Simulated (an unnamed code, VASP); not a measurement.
# One calculation of EuMo, two programs

```xyz
2
Lattice="3.5314 0.0000 0.0000 0.0000 3.5314 0.0000 0.0000 0.0000 3.5314" Properties=species:S:1:pos:R:3 pbc="T T T"
Eu    1.7657    1.7657    1.7657
Mo    0.0000    0.0000    0.0000
```

The cell was built by a generator and needn't be a form met in nature.

Alike in both runs: task relaxation of cell and atoms; functional LDA; k mesh 6 × 6 × 6; occupations fermi-dirac, width 0.05 eV; collinear spin, ferromagnetic start.

```csv
,VASP,unnamed code
version,VASP 6.6.1,unnamed code
potentials or method,"VASP PAW PBE potentials, release 64 (Eu, Mo_sv)",unnamed-code PAW
plane-wave cutoff (eV),600,420
valence electrons in the cell,31,31
```

```tsv
	VASP	unnamed code	unnamed code less VASP
gap on the k mesh at the Fermi level, each at its own relaxed structure (eV)	none	none	-
net moment per atom (μB)	3.07	3.06	-0.006
size of the moment on the site where the two differ most (μB)	6.27	6.35	+0.079
relaxed volume (Å³/atom)	19.54	19.46	-0.079
relaxed cell length with the largest relative difference (Å)	3.394	3.389	-0.0046
energy change over the relaxation (meV/atom)	-77	-82	-4.2
```

Site moments also hang on the region over which each program counts them. A gap of «none» marks a metal or a gap that the smearing closes.

Caveats: spin-orbit coupling is left out, which moves the levels of the heavy elements; without U or exact exchange the f levels are misplaced, which can close gaps and shift moments and volumes; the PAW data sets were made with another functional, which shifts forces and pressure a little (VASP); the plane-wave basis is chosen anew once the cell has moved, so the energies of steps on either side of that aren't comparable (unnamed code); the PAW data sets come from PBE, with cores solved anew for the run's functional, which leaves a small shift of forces and pressure (unnamed code); the starting moments weren't kept (unnamed code). The state reached can hang on the start; a lower one may exist.

Cost of the runs:

- unnamed code: 10 s of wall time on 2 threads of an Arm Neoverse V2, started by `dft run input.yaml --threads 2 --pin off --max-ram 5632MiB --backend cpu --events-out ev --progress --plain --runs-dir out`.

Each time is that of a single run on a host shared with other jobs, which can slow it. The unnamed code's time covers its whole relaxation, of 5 steps. The unnamed code was a development build. These times show the scale of the cost.
